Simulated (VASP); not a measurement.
# ZnH2: band edges, masses and strain, part 4 of 10

Wanted: where the band edges of ZnH2 lie, how heavy the carriers are and how strain moves the gap. The cell is generated by rule, not measured, and may not be a known phase.

VASP 6.6.1, plane waves and PAW; the level of theory is named at each step.

Still holding for the runs below: With imaginary modes the cell is no minimum, so the ionic parts of its dielectric, piezoelectric and elastic tensors have no meaning.

So far, least gap on mesh and path (eV): step 3 (bands on a dense mesh, PBEsol) 1.23; step 5 (bands with spin-orbit coupling, PBEsol, spin-orbit coupling) 1.23.

The structure was built from a prototype and need not be the compound's stable phase.

**7. Dielectric tensor, Born charges and zone-centre modes**

This step: PBEsol; plane waves and PAW (Zn, H); invented cell (VASP 6.6.1).

Perturbation theory gives the screening, the Born charges and the zone-centre modes; it wants a tight threshold.

File INCAR:

```
SYSTEM = ZnH2
PREC = Accurate
ENCUT = 400
EDIFF = 1E-08
NELM = 100
ISMEAR = 0
SIGMA = 0.02
LREAL = .FALSE.
ALGO = Normal
GGA = PS
NBANDS = 13
LORBIT = 11
LWAVE = .FALSE.
LCHARG = .FALSE.
KPAR = 4
IBRION = 8
LEPSILON = .TRUE.
```

File POSCAR:

```
ZnH2
1.0
    3.0264171230      0.0000000000      0.0000000000
   -1.5132085620      2.6209541110      0.0000000000
    0.0000000000      0.0000000000      5.3710600000
Zn H
1 2
Direct
    0.0000000000      0.0000000000      0.0000000000
    0.3333333330      0.6666666670      0.1599022524
    0.6666666670      0.3333333330      0.8400977476
```

File KPOINTS:

```
Automatic mesh
0
Gamma
16 16 8
0 0 0
```

The projector-augmented-wave data sets are Zn and H (PBE family, release 64).

Launch:

```console
mpirun -np 4 vasp_std
```

What it wrote:

```text
[... set-up lines as in an earlier step ...]
 entering main loop
       N       E                     dE             d eps       ncg     rms          rms(c)
DAV:   1     0.455083256841E+02    0.45508E+02   -0.59388E+03  5543   0.101E+03
DAV:   2    -0.518757635241E+01   -0.50696E+02   -0.48205E+02  6013   0.198E+02
DAV:   3    -0.760923458014E+01   -0.24217E+01   -0.24165E+01  6628   0.464E+01
DAV:   4    -0.762278041875E+01   -0.13546E-01   -0.13545E-01  6073   0.394E+00
DAV:   5    -0.762280850521E+01   -0.28086E-04   -0.28086E-04  6633   0.151E-01    0.506E+00
DAV:   6    -0.716519118744E+01    0.45762E+00   -0.10910E+00  6791   0.280E+01    0.368E+00
DAV:   7    -0.708488212268E+01    0.80309E-01   -0.22445E-01  5958   0.445E+00    0.120E+00
DAV:   8    -0.707849281973E+01    0.63893E-02   -0.23127E-02  6992   0.148E+00    0.282E-01
DAV:   9    -0.707905320129E+01   -0.56038E-03   -0.21380E-03  6053   0.429E-01    0.403E-02
DAV:  10    -0.707907383255E+01   -0.20631E-04   -0.23217E-04  6767   0.298E-01    0.153E-02
DAV:  11    -0.707910809577E+01   -0.34263E-04   -0.49441E-05  6078   0.971E-02    0.944E-03
DAV:  12    -0.707910795566E+01    0.14011E-06   -0.41335E-06  6318   0.368E-02    0.253E-03
DAV:  13    -0.707910842531E+01   -0.46965E-06   -0.90999E-07  6173   0.126E-02    0.308E-04
DAV:  14    -0.707910845096E+01   -0.25649E-07   -0.16286E-07  6533   0.399E-03    0.635E-04
DAV:  15    -0.707910847717E+01   -0.26205E-07   -0.12937E-08  5789   0.195E-03    0.325E-04
DAV:  16    -0.707910847466E+01    0.25093E-08   -0.16640E-09  3109   0.826E-04
   1 F= -.70791085E+01 E0= -.70791085E+01  d E =-.155613E-15
 Linear response reoptimize wavefunctions to high precision
DAV:   1    -0.707910847442E+01    0.24193E-09   -0.10712E-10  3469   0.118E-04
DAV:   2    -0.707910847443E+01   -0.10459E-10   -0.95918E-12  2874   0.313E-05
 Linear response G [H, r] |phi>, progress :
  Direction:   1
       N       E                     dE             d eps       ncg     rms
RMM:   1    -0.315240888978E+02   -0.31524E+02    0.11071E+02  8374   0.567E+01
RMM:   2    -0.342802811367E+02   -0.27562E+01   -0.28961E+00  9069   0.196E+01
RMM:   3    -0.344320758159E+02   -0.15179E+00   -0.14836E-01  9997   0.373E+00
RMM:   4    -0.344482149159E+02   -0.16139E-01   -0.21173E-02 10097   0.707E-01
RMM:   5    -0.344482186482E+02   -0.37323E-05   -0.14586E-03 10297   0.172E-01
RMM:   6    -0.344482066970E+02    0.11951E-04   -0.14425E-04 10326   0.516E-02
RMM:   7    -0.344482055481E+02    0.11489E-05   -0.20821E-05  9592   0.174E-02
RMM:   8    -0.344482053753E+02    0.17286E-06   -0.19913E-06  7751   0.552E-03
RMM:   9    -0.344482053739E+02    0.13735E-08   -0.10276E-06  7460   0.195E-03
RMM:  10    -0.344482053705E+02    0.33635E-08    0.16399E-06  7125   0.735E-04
RMM:  11    -0.344482053668E+02    0.37741E-08    0.17243E-06  6577   0.292E-04
RMM:  12    -0.344482053680E+02   -0.12178E-08    0.17264E-06  5843   0.134E-04
RMM:  13    -0.344482053687E+02   -0.70678E-09    0.18223E-06  5051   0.858E-05
RMM:  14    -0.344482053678E+02    0.91925E-09    0.17190E-06  4279   0.669E-05
RMM:  15    -0.344482053711E+02   -0.33071E-08    0.16460E-06  3737   0.612E-05
RMM:  16    -0.344482053663E+02    0.47980E-08    0.16562E-06  3397   0.602E-05
RMM:  17    -0.344482053687E+02   -0.24009E-08    0.16399E-06  3165   0.598E-05
RMM:  18    -0.344482053625E+02    0.62174E-08    0.15465E-06  2940   0.599E-05
 Linear response G [H, r] |phi>, progress :
  Direction:   2
       N       E                     dE             d eps       ncg     rms
RMM:   1    -0.334141957146E+02   -0.33414E+02    0.72320E+01  8085   0.529E+01
RMM:   2    -0.346840378427E+02   -0.12698E+01   -0.30311E+00  9074   0.183E+01
RMM:   3    -0.347711055303E+02   -0.87068E-01   -0.26775E-01  9864   0.359E+00
RMM:   4    -0.347705859977E+02    0.51953E-03   -0.19693E-02 10098   0.746E-01
RMM:   5    -0.347707478346E+02   -0.16184E-03   -0.20575E-03 10251   0.208E-01
RMM:   6    -0.347707587472E+02   -0.10913E-04   -0.30295E-04 10396   0.685E-02
RMM:   7    -0.347707588513E+02   -0.10409E-06   -0.43547E-05  9617   0.220E-02
RMM:   8    -0.347707582181E+02    0.63326E-06   -0.59283E-06  7812   0.678E-03
RMM:   9    -0.347707580653E+02    0.15281E-06   -0.44629E-06  7514   0.246E-03
RMM:  10    -0.347707580310E+02    0.34245E-07    0.49332E-05  7152   0.903E-04
RMM:  11    -0.347707580482E+02   -0.17198E-07    0.48397E-05  6552   0.377E-04
RMM:  12    -0.347707580155E+02    0.32721E-07    0.48700E-05  5790   0.191E-04
RMM:  13    -0.347707580361E+02   -0.20574E-07    0.48616E-05  4946   0.121E-04
RMM:  14    -0.347707580142E+02    0.21862E-07    0.49990E-05  4213   0.991E-05
RMM:  15    -0.347707580204E+02   -0.62055E-08    0.45687E-05  3637   0.904E-05
RMM:  16    -0.347707580327E+02   -0.12273E-07    0.53426E-05  3279   0.885E-05
RMM:  17    -0.347707580012E+02    0.31439E-07    0.44662E-05  3089   0.891E-05
RMM:  18    -0.347707580401E+02   -0.38870E-07    0.55586E-05  2933   0.864E-05
 Linear response G [H, r] |phi>, progress :
  Direction:   3
       N       E                     dE             d eps       ncg     rms
RMM:   1    -0.358857327206E+02   -0.35886E+02    0.34031E+01  6981   0.502E+01
RMM:   2    -0.346770313763E+02    0.12087E+01   -0.37923E+00  9409   0.132E+01
RMM:   3    -0.346513845975E+02    0.25647E-01   -0.18186E-01 10039   0.217E+00
RMM:   4    -0.346518411305E+02   -0.45653E-03   -0.48659E-03 10413   0.397E-01
RMM:   5    -0.346518378993E+02    0.32311E-05   -0.46344E-04 10536   0.954E-02
RMM:   6    -0.346518384828E+02   -0.58343E-06   -0.29180E-05 10425   0.248E-02
RMM:   7    -0.346518384698E+02    0.13024E-07   -0.35102E-06  9143   0.690E-03
RMM:   8    -0.346518384732E+02   -0.34230E-08   -0.27167E-07  7960   0.197E-03
RMM:   9    -0.346518384708E+02    0.23793E-08   -0.34520E-08  7404   0.577E-04
 Linear response to external field (no local field effect), progress :
  Direction:   1
       N       E                     dE             d eps       ncg     rms          rms(c)
RMM:   1    -0.952827962114E+00   -0.95283E+00   -0.42756E+00  7130   0.325E+00
RMM:   2    -0.978700355939E+00   -0.25872E-01   -0.96305E-03  9633   0.635E-01
RMM:   3    -0.978968483297E+00   -0.26813E-03   -0.28760E-04  9354   0.831E-02
RMM:   4    -0.978969754124E+00   -0.12708E-05   -0.13582E-05  9767   0.172E-02
RMM:   5    -0.978969711525E+00    0.42600E-07   -0.79537E-07  9541   0.356E-03
RMM:   6    -0.978969722169E+00   -0.10644E-07   -0.99839E-08  7288   0.898E-04
RMM:   7    -0.978969718616E+00    0.35527E-08    0.34308E-09  6232   0.258E-04
 change of polarisation eV/A/(eV/A) component  1 :     1.958     0.261    -0.077
[...]
change of polarisation eV/A/(eV/A) component  1 :     1.673    -0.021    -0.001
 dielectric tensor                  component  1 :     8.104    -0.088    -0.003
 Linear response to external field, progress :
  Direction:   2
       N       E                     dE             d eps       ncg     rms          rms(c)
RMM:   1    -0.831888048905E+00   -0.83189E+00   -0.34231E+00 18636   0.326E+00
RMM:   2    -0.859062696498E+00   -0.27175E-01   -0.74124E-03 25206   0.659E-01    0.879E-01
RMM:   3    -0.849652080386E+00    0.94106E-02   -0.49214E-03 24364   0.516E-01    0.505E-01
RMM:   4    -0.874549778855E+00   -0.24898E-01   -0.78907E-03 24200   0.638E-01    0.532E-02
RMM:   5    -0.878860306205E+00   -0.43105E-02   -0.33583E-04 25290   0.141E-01    0.843E-03
RMM:   6    -0.879359538364E+00   -0.49923E-03   -0.73340E-06 25500   0.196E-02    0.422E-03
RMM:   7    -0.879506500212E+00   -0.14696E-03   -0.21504E-06 24634   0.793E-03    0.591E-04
RMM:   8    -0.879546346762E+00   -0.39847E-04   -0.66234E-08 24988   0.179E-03    0.179E-04
RMM:   9    -0.879552039841E+00   -0.56931E-05   -0.14139E-08 24877   0.622E-04    0.234E-05
RMM:  10    -0.879552845772E+00   -0.80593E-06   -0.56296E-10 20190   0.113E-04    0.820E-06
 change of polarisation eV/A/(eV/A) component  2 :    -0.014     1.673     0.000
 dielectric tensor                  component  2 :    -0.057     8.104     0.000
 Linear response to external field, progress :
  Direction:   3
       N       E                     dE             d eps       ncg     rms          rms(c)
RMM:   1    -0.225059414720E+00   -0.22506E+00   -0.30162E-01  8100   0.314E+00
RMM:   2    -0.232351803857E+00   -0.72924E-02   -0.73468E-03  9762   0.643E-01    0.802E-01
RMM:   3    -0.164283407284E+00    0.68068E-01   -0.17601E-02  8710   0.896E-01    0.323E-01
RMM:   4    -0.157468821505E+00    0.68146E-02   -0.14686E-02  9313   0.751E-01    0.157E-01
RMM:   5    -0.166733311374E+00   -0.92645E-02   -0.20977E-03  9049   0.286E-01    0.318E-02
RMM:   6    -0.168881242695E+00   -0.21479E-02   -0.13369E-04  9334   0.716E-02    0.110E-02
RMM:   7    -0.169843146420E+00   -0.96190E-03   -0.20706E-05  9380   0.265E-02    0.303E-03
RMM:   8    -0.169898118238E+00   -0.54972E-04   -0.92925E-07  9562   0.539E-03    0.558E-04
RMM:   9    -0.169913471042E+00   -0.15353E-04   -0.57685E-08  9822   0.146E-03    0.193E-04
RMM:  10    -0.169916487148E+00   -0.30161E-05   -0.10784E-08  9026   0.395E-04    0.224E-05
RMM:  11    -0.169916538313E+00   -0.51165E-07   -0.49312E-09  7097   0.756E-05    0.114E-05
RMM:  12    -0.169916106318E+00    0.43200E-06   -0.15688E-09  5928   0.474E-05    0.255E-06
 change of polarisation eV/A/(eV/A) component  3 :    -0.083    -0.095     0.295
 dielectric tensor                  component  3 :    -0.354    -0.405     2.253
 Linear response DOF=           4
 Linear response progress:
  Degree of freedom:   1/  4
       N       E                     dE             d eps       ncg     rms          rms(c)
RMM:   1    -0.206452520831E+00   -0.20645E+00   -0.14966E-02 19246   0.185E+00
RMM:   2    -0.206435594818E+00    0.16926E-04   -0.67554E-04 23202   0.243E-01    0.489E-02
RMM:   3    -0.206181564154E+00    0.25403E-03   -0.24203E-05 26474   0.407E-02    0.290E-02
RMM:   4    -0.205818941361E+00    0.36262E-03   -0.54563E-06 26969   0.204E-02    0.221E-03
RMM:   5    -0.205778083324E+00    0.40858E-04   -0.12248E-07 27669   0.287E-03    0.676E-04
RMM:   6    -0.205773891201E+00    0.41921E-05   -0.24973E-08 27872   0.128E-03    0.119E-04
RMM:   7    -0.205774836313E+00   -0.94511E-06   -0.18726E-09 28220   0.244E-04    0.430E-05
RMM:   8    -0.205775224402E+00   -0.38809E-06   -0.85087E-11 28573   0.756E-05    0.760E-06
RMM:   9    -0.205775165886E+00    0.58515E-07   -0.56985E-11 28771   0.212E-05    0.781E-07
RMM:  10    -0.205775160817E+00    0.50695E-08   -0.19171E-11 25838   0.550E-06    0.457E-07
 first order change of Fermi-energy  -0.64463E-04
 force on displaced ion       1 direction 1 :   0.009   0.000   0.000
 Born effective charge ion    1 direction 1 :   2.832   0.000   0.000
 Linear response progress:
  Degree of freedom:   2/  4
       N       E                     dE             d eps       ncg     rms          rms(c)
RMM:   1    -0.218840299343E+00   -0.21884E+00   -0.72696E-03  7436   0.208E+00
RMM:   2    -0.217444329171E+00    0.13960E-02   -0.13629E-03  9155   0.341E-01    0.506E-02
RMM:   3    -0.216905728638E+00    0.53860E-03   -0.51105E-05  9429   0.531E-02    0.320E-02
RMM:   4    -0.216297029706E+00    0.60870E-03   -0.28370E-05  9677   0.380E-02    0.721E-03
RMM:   5    -0.216255390779E+00    0.41639E-04   -0.18422E-06 10133   0.851E-03    0.180E-03
RMM:   6    -0.216257289906E+00   -0.18991E-05   -0.27661E-07 10186   0.307E-03    0.730E-04
RMM:   7    -0.216266227768E+00   -0.89379E-05   -0.50074E-08 10356   0.121E-03    0.170E-04
RMM:   8    -0.216266738364E+00   -0.51060E-06   -0.61929E-09 10745   0.411E-04    0.279E-05
RMM:   9    -0.216266632668E+00    0.10570E-06   -0.22193E-10 11138   0.728E-05    0.124E-05
RMM:  10    -0.216266725799E+00   -0.93131E-07   -0.55064E-12 10983   0.351E-05    0.127E-06
RMM:  11    -0.216266717746E+00    0.80539E-08    0.12979E-11  9922   0.698E-06    0.708E-07
 first order change of Fermi-energy   0.25886E-04
 force on displaced ion       1 direction 3 :   0.000  -0.000  -4.611
 Born effective charge ion    1 direction 3 :   0.000   0.000   0.497
 Linear response progress:
  Degree of freedom:   3/  4
       N       E                     dE             d eps       ncg     rms          rms(c)
RMM:   1    -0.152337831664E-01   -0.15234E-01   -0.12555E-03 57702   0.723E-01
RMM:   2    -0.150411744972E-01    0.19261E-03   -0.52370E-04 40217   0.243E-01    0.860E-02
RMM:   3    -0.153406149523E-01   -0.29944E-03   -0.58987E-05 46107   0.572E-02    0.480E-02
RMM:   4    -0.159161069314E-01   -0.57549E-03   -0.49164E-05 45402   0.477E-02    0.333E-03
RMM:   5    -0.159528241197E-01   -0.36717E-04   -0.15835E-06 46758   0.862E-03    0.955E-04
RMM:   6    -0.159510336490E-01    0.17905E-05   -0.69553E-08 47800   0.192E-03    0.177E-04
RMM:   7    -0.159510696958E-01   -0.36047E-07   -0.41465E-09 47784   0.322E-04    0.623E-05
RMM:   8    -0.159514364432E-01   -0.36675E-06   -0.74444E-10 46850   0.130E-04    0.120E-05
RMM:   9    -0.159513999824E-01    0.36461E-07   -0.65116E-11 44311   0.297E-05    0.440E-06
RMM:  10    -0.159514199467E-01   -0.19964E-07   -0.30805E-11 45429   0.113E-05    0.678E-07
RMM:  11    -0.159514228904E-01   -0.29436E-08    0.22817E-11 40538   0.290E-06    0.359E-07
 first order change of Fermi-energy  -0.51232E-04
 force on displaced ion       2 direction 1 :  -1.477   0.000  -0.000
 Born effective charge ion    2 direction 1 :  -1.415  -0.000  -0.000
 Linear response progress:
  Degree of freedom:   4/  4
       N       E                     dE             d eps       ncg     rms          rms(c)
RMM:   1    -0.153444802016E-01   -0.15344E-01   -0.43931E-03 11235   0.663E-01
RMM:   2    -0.151865921964E-01    0.15789E-03   -0.36228E-04  8820   0.171E-01    0.690E-02
RMM:   3    -0.154008812467E-01   -0.21429E-03   -0.30773E-05  9146   0.429E-02    0.394E-02
RMM:   4    -0.157660630021E-01   -0.36518E-03   -0.24272E-05  9574   0.300E-02    0.368E-03
RMM:   5    -0.157912887680E-01   -0.25226E-04   -0.61174E-07  9049   0.580E-03    0.140E-03
RMM:   6    -0.157997982113E-01   -0.85094E-05   -0.93557E-08  9406   0.236E-03    0.513E-04
RMM:   7    -0.157995953010E-01    0.20291E-06   -0.28532E-08  9494   0.102E-03    0.135E-04
RMM:   8    -0.158004900182E-01   -0.89472E-06   -0.37356E-09  8634   0.315E-04    0.858E-05
RMM:   9    -0.157998863627E-01    0.60366E-06   -0.12981E-09  9516   0.178E-04    0.104E-05
RMM:  10    -0.157999096625E-01   -0.23300E-07   -0.15694E-10  9569   0.188E-05    0.386E-06
RMM:  11    -0.157999190084E-01   -0.93458E-08   -0.66149E-11  9893   0.107E-05    0.122E-06
 first order change of Fermi-energy   0.71638E+00
 force on displaced ion       2 direction 3 :  -0.000  -0.000  -3.018
 Born effective charge ion    2 direction 3 :   0.000  -0.000  -0.248
 Born effective charges drift removed
 Linear response finished
```

It took 7.2 min on 4 MPI ranks of AMD EPYC 7R43, shared host; peak memory 3.4 GiB.

(Part 4 of 10 ends here.)

[Lines on the potential files, build, host, timing and source positions are cut from VASP's logs without a mark.]

[Logs are printed without paths, hosts, clocks, repeated set-up lines and the standing remarks that a program may print on its own settings, such as how far it seeks lower states.]

[Hosts, paths, dates, database ids (printed as entryN), source tags and the programs' standing remarks are cut or masked in the printed files.]

[In band tables of VASP the shares of atoms and orbitals are scaled to a sum of 1 inside the atoms' spheres.]
